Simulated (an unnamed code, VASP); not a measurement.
# CoB31N32 (Co_B) in two plane-wave programs

Wanted: the spread between two codes on one cell, functional and k mesh. The cell is taken from a series of runs on this material, whose earlier steps may have relaxed, scaled, displaced or heated it; both programs get it as it stands.

Main program and level: unnamed code; plane waves, with VASP 6.6.1 beside it; HSE06.

In doubt: the hybrid run may have settled on a false gap or state, so the values of those runs are not to be relied on; where a d or f shell is part filled, a hybrid can land on a higher state, so the values of those runs are not to be relied on.

## (1) Set-up

The cell holds 64 atoms: 31 B, 32 N and 1 Co. Its edges and angles: a = 7.249 Å, b = 7.249 Å, c = 7.249 Å, α = 90.0°, β = 90.0°, γ = 90.0°. It derives from BN (BN (F-43m)). Nearest the centre at fractional (0.500, 0.500, 0.500): Co64 at 0.01 Å, N46 at 1.78 Å, N35 at 1.78 Å, N53 at 1.79 Å, N56 at 1.79 Å, B15 at 2.59 Å, B8 at 2.59 Å, B16 at 2.59 Å.

Coordinates:

```cif
data_structure
_symmetry_space_group_name_H-M 'P 1'
_symmetry_Int_Tables_number 1
_cell_length_a 7.2493
_cell_length_b 7.2493
_cell_length_c 7.2493
_cell_angle_alpha 90.000
_cell_angle_beta 90.000
_cell_angle_gamma 90.000
_cell_volume 380.97
loop_
_atom_site_label
_atom_site_type_symbol
_atom_site_fract_x
_atom_site_fract_y
_atom_site_fract_z
_atom_site_occupancy
B1 B 0.00091 0.00004 0.99945 1
B2 B 0.99988 0.24962 0.24903 1
B3 B 0.25035 0.99928 0.24889 1
B4 B 0.25034 0.24947 0.99869 1
B5 B 0.00091 0.00003 0.49945 1
B6 B 0.00193 0.24962 0.74987 1
B7 B 0.25035 0.00079 0.75001 1
B8 B 0.24762 0.24622 0.49719 1
B9 B 0.00091 0.50003 0.99945 1
B10 B 0.00193 0.75045 0.24904 1
B11 B 0.24762 0.49777 0.24564 1
B12 B 0.25035 0.75060 0.00021 1
B13 B 0.00091 0.50004 0.49945 1
B14 B 0.99988 0.75045 0.74986 1
B15 B 0.24762 0.50228 0.75326 1
B16 B 0.24762 0.75385 0.50170 1
B17 B 0.50091 0.00003 0.99945 1
B18 B 0.49903 0.24586 0.24528 1
B19 B 0.75147 0.00079 0.24889 1
B20 B 0.75147 0.24947 0.00021 1
B21 B 0.50091 0.00004 0.49945 1
B22 B 0.50278 0.24586 0.75362 1
B23 B 0.75147 0.99928 0.75002 1
B24 B 0.75419 0.24622 0.50171 1
B25 B 0.50090 0.50004 0.99945 1
B26 B 0.50277 0.75421 0.24528 1
B27 B 0.75419 0.50228 0.24564 1
B28 B 0.75146 0.75060 0.99869 1
B29 B 0.49904 0.75421 0.75362 1
B30 B 0.75419 0.49778 0.75326 1
B31 B 0.75419 0.75385 0.49720 1
N32 N 0.12312 0.12246 0.37394 1
N33 N 0.12311 0.37453 0.12188 1
N34 N 0.37543 0.12211 0.12153 1
N35 N 0.35984 0.35724 0.35665 1
N36 N 0.12586 0.12503 0.87445 1
N37 N 0.12607 0.37533 0.62415 1
N38 N 0.37595 0.12459 0.62440 1
N39 N 0.37594 0.37509 0.87489 1
N40 N 0.12607 0.62474 0.37475 1
N41 N 0.12586 0.87504 0.12445 1
N42 N 0.37595 0.62499 0.12401 1
N43 N 0.37594 0.87548 0.37450 1
N44 N 0.12312 0.62554 0.87701 1
N45 N 0.12312 0.87760 0.62496 1
N46 N 0.35986 0.64282 0.64222 1
N47 N 0.37543 0.87795 0.87737 1
N48 N 0.62587 0.12459 0.37450 1
N49 N 0.62587 0.37508 0.12401 1
N50 N 0.87596 0.12503 0.12445 1
N51 N 0.87573 0.37533 0.37474 1
N52 N 0.62639 0.12212 0.87737 1
N53 N 0.64196 0.35724 0.64225 1
N54 N 0.87870 0.12246 0.62496 1
N55 N 0.87870 0.37453 0.87702 1
N56 N 0.64194 0.64283 0.35667 1
N57 N 0.62638 0.87795 0.12154 1
N58 N 0.87869 0.62554 0.12189 1
N59 N 0.87870 0.87760 0.37395 1
N60 N 0.62587 0.62499 0.87490 1
N61 N 0.62587 0.87548 0.62440 1
N62 N 0.87574 0.62474 0.62415 1
N63 N 0.87596 0.87504 0.87445 1
Co64 Co 0.50092 0.50003 0.49944 1
```

## (2) the unnamed code: single point, HSE06

The unnamed code runs on its default PAW (the set named soft_2) files.

A single point takes one fixed geometry, so differences don't come from the geometry; what else differs is listed under the comparison.

Input file input.yaml:

```yaml
crystal:
  lattice:
    - [7.24933471, 0.0, 0.0]
    - [0.0, 0.0, -7.24933471]
    - [0.0, 7.24933471, 0.0]
  atoms:
    - { symbol: B, position: [0.00090828, 3.548e-05, -0.00054834] }
    - { symbol: B, position: [-0.00011576, 0.24961785, 0.24903285] }
    - { symbol: B, position: [0.2503461, -0.00072451, 0.24888714] }
    - { symbol: B, position: [0.25034459, 0.24947075, -0.00130725] }
    - { symbol: "N", position: [0.1231163, 0.12245951, 0.37394206] }
    - { symbol: "N", position: [0.12311331, 0.37452572, 0.12187825] }
    - { symbol: "N", position: [0.37543385, 0.12211433, 0.12153402] }
    - { symbol: "N", position: [0.35984007, 0.35724222, 0.35664866] }
    - { symbol: B, position: [0.00091136, 3.03e-05, 0.49945133] }
    - { symbol: B, position: [0.00193308, 0.24961882, 0.74986833] }
    - { symbol: B, position: [0.25034857, 0.00079279, 0.75001496] }
    - { symbol: B, position: [0.2476236, 0.24622079, 0.4971906] }
    - { symbol: "N", position: [0.12585591, 0.1250337, 0.87445277] }
    - { symbol: "N", position: [0.12607337, 0.37532898, 0.62415482] }
    - { symbol: "N", position: [0.37594542, 0.12458978, 0.62439898] }
    - { symbol: "N", position: [0.37594302, 0.37508609, 0.87489251] }
    - { symbol: B, position: [0.00091054, 0.50003188, -0.00054983] }
    - { symbol: B, position: [0.00193132, 0.75045048, 0.24903857] }
    - { symbol: B, position: [0.24762034, 0.49777218, 0.24563854] }
    - { symbol: B, position: [0.25034839, 0.75060138, 0.00020806] }
    - { symbol: "N", position: [0.12607258, 0.62473854, 0.37474955] }
    - { symbol: "N", position: [0.12585682, 0.87503804, 0.12445153] }
    - { symbol: "N", position: [0.37594629, 0.62498516, 0.12400625] }
    - { symbol: "N", position: [0.37594323, 0.87548181, 0.3745018] }
    - { symbol: B, position: [0.00090617, 0.50003707, 0.49945204] }
    - { symbol: B, position: [-0.00011503, 0.75045073, 0.74986358] }
    - { symbol: B, position: [0.24762376, 0.502285, 0.75325733] }
    - { symbol: B, position: [0.247622, 0.75384582, 0.5017013] }
    - { symbol: "N", position: [0.12312236, 0.62554449, 0.8770146] }
    - { symbol: "N", position: [0.12311883, 0.87760212, 0.62495834] }
    - { symbol: "N", position: [0.35986473, 0.64282486, 0.64222083] }
    - { symbol: "N", position: [0.37543339, 0.87795225, 0.87736806] }
    - { symbol: B, position: [0.50090743, 3.116e-05, -0.00054835] }
    - { symbol: B, position: [0.49902572, 0.24586047, 0.24527869] }
    - { symbol: B, position: [0.75146675, 0.00079342, 0.24888777] }
    - { symbol: B, position: [0.75147005, 0.24946922, 0.00020676] }
    - { symbol: "N", position: [0.62587104, 0.12458984, 0.37450083] }
    - { symbol: "N", position: [0.6258687, 0.37508376, 0.12400644] }
    - { symbol: "N", position: [0.87595852, 0.12503306, 0.12445094] }
    - { symbol: "N", position: [0.87573456, 0.37532819, 0.37474487] }
    - { symbol: B, position: [0.50090608, 3.667e-05, 0.49945296] }
    - { symbol: B, position: [0.50278315, 0.24585978, 0.75362051] }
    - { symbol: B, position: [0.75146857, -0.00072399, 0.75001713] }
    - { symbol: B, position: [0.75418655, 0.24622029, 0.50170681] }
    - { symbol: "N", position: [0.62638685, 0.122116, 0.87736741] }
    - { symbol: "N", position: [0.64196273, 0.35723931, 0.64225102] }
    - { symbol: "N", position: [0.87870193, 0.12245922, 0.62495858] }
    - { symbol: "N", position: [0.87870295, 0.37452508, 0.87702366] }
    - { symbol: B, position: [0.50090492, 0.50003886, -0.00055061] }
    - { symbol: B, position: [0.50277306, 0.75421199, 0.24527646] }
    - { symbol: B, position: [0.75418584, 0.50228416, 0.24563924] }
    - { symbol: B, position: [0.75146353, 0.75059974, -0.00130643] }
    - { symbol: "N", position: [0.6419421, 0.6428322, 0.35667073] }
    - { symbol: "N", position: [0.62638097, 0.87794888, 0.12153939] }
    - { symbol: "N", position: [0.87869079, 0.62554269, 0.12188586] }
    - { symbol: "N", position: [0.87869765, 0.87760393, 0.37394511] }
    - { symbol: Co, position: [0.5009196, 0.50003117, 0.49944349], spin: 2.0 }
    - { symbol: B, position: [0.4990363, 0.75421177, 0.75362413] }
    - { symbol: B, position: [0.75419003, 0.49777687, 0.75326402] }
    - { symbol: B, position: [0.7541895, 0.7538518, 0.49720251] }
    - { symbol: "N", position: [0.62586702, 0.62498822, 0.87489731] }
    - { symbol: "N", position: [0.62587023, 0.87548436, 0.62440298] }
    - { symbol: "N", position: [0.87573844, 0.62474091, 0.62415332] }
    - { symbol: "N", position: [0.87595623, 0.87503777, 0.8744505] }
  host:
    repeats: [2, 2, 2]
    atoms:
      - { symbol: B, position: [0.0, 0.0, 0.0] }
      - { symbol: B, position: [0.0, 0.5, 0.5] }
      # ... 6 more atoms of the perfect host
basis:
  ecutwfc: 420
  xc_grid: 2
hamiltonian:
  xc: hse06
kpoints:
  mp_grid: { grid: [1, 1, 1] }
magnetization:
  spin_polarized: true
  initial_magnetization: 2
  spin_locking: { lock_magnetization: hard }
scf:
  occupations: { method: fermi_dirac, width: 0.01 }
  max_iter: 60
  n_extra_bands: 16
  lower_state_search: "off"
output:
  forces: true
checkpoint:
  read: "../exc.ground.q0_M2.run"
  write: "../exc0_q0_M2.ground.l0.5.run"
  compress: false
  write_wavefunctions: false
  write_every: 100000
```

Run with:

```console
> dft run input.yaml --threads 4 --pin off --max-ram 11304MiB --backend cpu --events-out ev --progress --plain --runs-dir out
```

Numbers of over 12 decimals in the logs are rounded to 6 here.

What it wrote:

```text
Warning: at least one further symmetry operation maps every atom of the structure, as the run holds it, onto an atom to within 2.88e-5 (fractional), and is not used: no operation is sought that the atoms, as the run holds them, miss by more than 2.00e-5, twice crystal.symmetry.tolerance (1.0e-5). The run uses 1 unitary operations. The run imposes no operation that its atoms and lattice do not hold. Figures that only  [...]
Warning: the band count 152 (scf.n_extra_bands) hosts the net moment |M| = 2.0000 μB (N_el = 270) but caps the reachable moment at 2·n_bands − N_el = 34.0000 μB, below the 200 bands that the automatic rule leaves for it — a moment growing past the seed, or the majority channel's smearing tail, pins there with fewer empty majority states than that count leaves; raise or omit scf.n_extra_bands unless the cap is intended
Warning: checkpoint.read: the run can stay near the saved state's solution: 64 site(s) moved relative to the saved geometry (max |Δs| = 3.507e-3 fractional); the SCF starts from the saved state under `checkpoint.density_extrapolation: transplant`, in force with no word given; its orbitals are not used off its sites. A run without `checkpoint.read` takes nothing of the state. A lower free energy from it at the same positions (and U, V and field ramp, if any), with starting moments typed, shows a solution that this start missed, and an equal or higher one rules none out (checkpoint.read, Limitations, in the input reference)
scf.n_extra_bands = 16 over 136 filled bands (N_el = 270.0): the run solves 152 bands
exact exchange: scf.exx.singularity resolves to wigner_seitz, which cuts the screened interaction at the faces of the exchange supercell's Wigner-Seitz cell, so that each pair interacts once, at the shortest of its separations (the periodic images that this leaves out come, for a point-like exchange hole, to about 0.110 eV on a filled level). The cut falls within the interaction's reach, and what an exchange supercel [...]
Engine: dft, aarch64-unknown-linux-gnu
Pseudopotentials: kind: paw
Pseudopotential: B, paw, valence charge 3, recommended cutoff 420 eV (normal), B.paw
Pseudopotential: N, paw, valence charge 5, recommended cutoff 420 eV (normal), N.paw
Pseudopotential: Co, paw, valence charge 17, recommended cutoff 420 eV (normal), Co.paw
Functional definition: HSE06
  parameter a = 0.25
  parameter omega = 0.11/bohr
  exchange = pbe_x - a*pbe_x_sr(omega) + a*exact_x_sr(omega)
  correlation = pbe_c
Crystal: 64 atoms, lattice volume = 380.973 Å³
Basis set: ecut = 420 eV, 7441 PW (Γ), exchange–correlation on 100×100×100 points (8 copies of the dense FFT grid, shifted against one another)
Bands: 152, of which v1, the nominal top of the filled ones, is band 135 counted from 1 (134 counted from 0)
Symmetry: 1 space group operations
Space group: P1 (ITA 1), of the structure as read, at distance tolerance 7.2e-5 Å
Magnetic group: BNS 1.1 (UNI 1), of the structure as read, at distance tolerance 7.2e-5 Å
k-points: 1
Non-local potential: B, projectors of the file, l = 0: 2, l = 1: 2, l = 2: 1
Non-local potential: N, projectors of the file, l = 0: 2, l = 1: 2, l = 2: 1
Non-local potential: Co, projectors of the file, l = 0: 3, l = 1: 2, l = 2: 3, l = 3: 1
PAW form: soft (Blöchl's): semilocal exchange-correlation on the pseudo side does not see the compensation charge
PAW frozen core: B, regenerated for the run's functional, and the local potential with it (the file was generated under x = pbe(κ = 0.804, μ = 0.219515), c = pbe(β = 0.066725))
[...]
Free energy (F): -22317.859111 eV
Frozen-core exchange: fock
Harris-Foulkes:  -22317.859111 eV  (|F-HF|=0.00e0)
Internal energy: -22317.859111 eV  (E = F + TS)
E sigma→0 (E₀):  -22317.859111 eV
Fermi energy:    12.421000 (↑ 12.421000, ↓ 12.519018) eV
--- Per-component energies (eV) ---
  E_band       = 93.753858
  E_kinetic    = 6363.379685
  E_local      = -9956.550434  (includes V_loc(G=0)·N_el)
  E_nonlocal   = 2229.597251
  E_hartree    = 3508.427719
  E_xc         = -2522.965570
  E_vxc        = -3114.652930  (∫ρ·V_xc dr)
  E_exx        = -706.367675  (= α·E_x^exact, valence–valence)
  E_paw        = -7941.435172  (= ΣΔE_a)
  E_vpaw       = -1032.142962  (= ΣTr[D̂ρ^β])
  E_aug_tail   = 0.003319  (compensation charges beyond the density's cutoff)
  E_ewald      = -13290.639982
  E_core_change = -1.308253  (= ΣΔE_core)
  E_smearing   = -0.000000  (= −TS)
  E_closure    = 0.000000  (closes the sum)
  Σ components = -22317.859111   (vs F -22317.859111, Δ=3.64e-12)
--- Forces (eV/Å), atoms counted from 1 ---
  atom   1  B     -0.00046124    -0.00005455    -0.00022505
  atom   2  B     -0.01616274    -0.01123798     0.01124171
  atom   3  B      0.03691561    -0.04294258    -0.01024870
  atom   4  B      0.03691122     0.00960832     0.04283127
  atom   5  N     -0.03310391    -0.01310983    -0.07017188
  atom   6  N     -0.03364722     0.06888787     0.01142029
  atom   7  N      0.06995145    -0.01937837     0.01879702
  atom   8  N      0.63443813    -0.22441059     0.21728255
  atom   9  B     -0.00081846    -0.00010484    -0.00119693
  atom  10  B      0.01505526     0.01117997     0.01141604
  atom  11  B      0.03657013     0.04269123     0.00795084
  atom  12  B      0.05398438     0.07815305     0.03244970
  atom  13  N     -0.02521895    -0.01693489    -0.01575713
  atom  14  N      0.00583257    -0.00093489    -0.00124304
  atom  15  N      0.00040190    -0.01349736    -0.01268624
  atom  16  N      0.00151072    -0.01320164    -0.01449329
  atom  17  B     -0.00092248     0.00013874     0.00325414
  atom  18  B      0.01632767    -0.01103806    -0.01134036
  atom  19  B      0.05416030    -0.03262586    -0.07607052
  atom  20  B      0.03715145    -0.00804821    -0.04260814
  atom  21  N      0.00541983    -0.00033603     0.00037351
  atom  22  N     -0.02662220     0.01555612     0.01789979
  atom  23  N      0.00001875     0.01303029     0.01383622
  atom  24  N      0.00152071     0.01453507     0.01418869
[...]
atom  57  Co    -0.00171381     0.00088197     0.00137709
  atom  58  B     -0.16557697     0.08801666    -0.08752681
  atom  59  B     -0.05384489     0.03276212    -0.07489449
  atom  60  B     -0.05267838     0.07942721    -0.03324339
  atom  61  N     -0.00092437    -0.01385156     0.01453552
  atom  62  N     -0.00202324    -0.01479816     0.01460302
  atom  63  N     -0.00552774    -0.00003876     0.00072777
  atom  64  N      0.02713454    -0.01531418     0.01782533
  max |Σ_I F_I| component: 7.23e-6 eV/Å
--- Band table (eV) ---
  k-point 0 ↑: bands = [... 131 lower, 10.1758, 10.1758, 10.3212, 11.5949, 11.5951, 13.2400]
  k-point 0 ↓: bands = [... 131 lower, 10.4076, 10.4521, 10.4521, 14.5790, 15.0866, 15.0868]
  guard bands above this table: 15 of the run's 152 bands. The solve was not asked for them (output.publish_guard_bands: true or output.eigenvalues: true publishes all)
```

Wall time 2 min (4 threads of Arm Neoverse V1, shared host); peak memory 1.1 GiB.

(Continued in part 2 of 2.)

[Lines on the potential files, build, host, timing and source positions are cut from VASP's logs without a mark.]

[Logs are printed without paths, hosts, clocks, repeated set-up lines and the standing remarks that a program may print on its own settings, such as how far it seeks lower states.]

[Hosts, paths, dates, database ids (printed as entryN), source tags and the programs' standing remarks are cut or masked in the printed files.]

[VASP runs that did not converge can be left out without a line of their own.]
